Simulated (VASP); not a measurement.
A 70-atom supercell of SiC (4h) holds Si vacancy with a neighbouring C vacancy in charge state +0. It is relaxed twice, once without spin polarisation (moment 0) and once spin-polarised with the total moment held at 2 μB. The run without spin polarisation ends with partly filled levels around the Fermi energy, so it doesn't stand for a true open-shell singlet. The numbers are results of PBE GGA, VASP's PBE PAW potentials (set 64) (plane waves; VASP 6.6.1), not measurements. Run with PREC = Normal, LREAL = Auto, ISYM = 0, EDIFF = 1E-5, 400 eV cut-off, 1×1×1 Γ-centred mesh, Gaussian smearing of 0.050 eV, potentials Si C.

The supercell is sampled at Γ alone, which is coarse: total energies, pressure and levels can be off, energies of defects by several tenths of an eV.

Which spin state lies lower, and by how much?

The state with 2 μB lies lower, by 0.32 eV against the run without spin polarisation. This isn't the splitting between triplet and true singlet.

The cell is a supercell with a defect, built from SiC (4h).
